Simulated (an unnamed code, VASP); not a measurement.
## One calculation of Ti3AgN, two programs

```
Ag N Ti
1.0
     4.12985    0.00000    0.00000
     0.00000    4.12985    0.00000
     0.00000    0.00000    4.12985
Ag N Ti
1 1 3
Direct
  0.00000 0.00000 0.00000
  0.50000 0.50000 0.50000
  0.00000 0.50000 0.50000
  0.50000 0.00000 0.50000
  0.50000 0.50000 0.00000
```

Alike in both runs: functional r2SCAN; k mesh 5 × 5 × 5; occupations fermi-dirac, width 0.0651 eV; no spin polarisation.

The unnamed code relaxed the structure, and its values are those at the end. VASP's run is a single point on that final structure, the one shown.

```csv
,VASP,unnamed code
version,VASP 6.6.1,unnamed code
potentials or method,"VASP PAW PBE potentials, release 64 (Ag, N, Ti_sv)",PAW plane waves
plane-wave cutoff (eV),520,500
valence electrons in the cell,52,60
```

|  | VASP | unnamed code | unnamed code less VASP |
| --- | --- | --- | --- |
| gap on the k mesh at the Fermi level (eV) | none | none | - |
| pressure (GPa) | 0.7 | 0.0 | -0.68 |

A gap of «none» marks a metal or a gap that the smearing closes. The two sets of potentials don't hold the same shells in valence.

Caveats: the PAW data sets were made with another functional, which shifts forces and pressure a little (VASP).

Time and hardware:

- unnamed code: 22 s of wall time on 1 thread of an Intel Xeon Platinum 8259CL (Skylake/Cascade Lake), started by `dft run input.yaml --threads 1 --pin off --max-ram 2560MiB --backend cpu --events-out ev --progress --plain --runs-dir out`.

Each run was timed once on a host shared with other jobs, which can slow it. The unnamed code's time covers its whole relaxation, of 5 steps. The unnamed code was a development build. These times show the scale of the cost.
